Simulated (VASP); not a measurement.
GeO2 (rutile): the bulk modulus from VASP (plane waves, PAW) at several levels of theory. Static lattice, third-order Birch-Murnaghan fit over five volumes.

```json
[
 {"level": "LDA", "bulk modulus (GPa)": "243"},
 {"level": "PBE", "bulk modulus (GPa)": "190"},
 {"level": "PBEsol", "bulk modulus (GPa)": "220"},
 {"level": "r2SCAN", "bulk modulus (GPa)": "240"}
]
```

The cell of the LDA run:

```
GeO2
1.0
    4.38758     0.00000     0.00000
    0.00000     4.38758     0.00000
    0.00000     0.00000     2.87449
Ge O
2 4
Direct
  0.00000   0.00000   0.00000
  0.50000   0.50000   0.50000
  0.30570   0.30570   0.00000
  0.80570   0.19430   0.50000
  0.19430   0.80570   0.50000
  0.69430   0.69430   0.00000
```

Only levels that ran to the end are used. Left out are those held back, those with too coarse a band path, GW runs whose mesh misses a band edge, hybrids' fits of cells that aren't cubic and levels without matching references; a question may draw on a part of the rest.

The compound is GeO2 in the rutile structure.
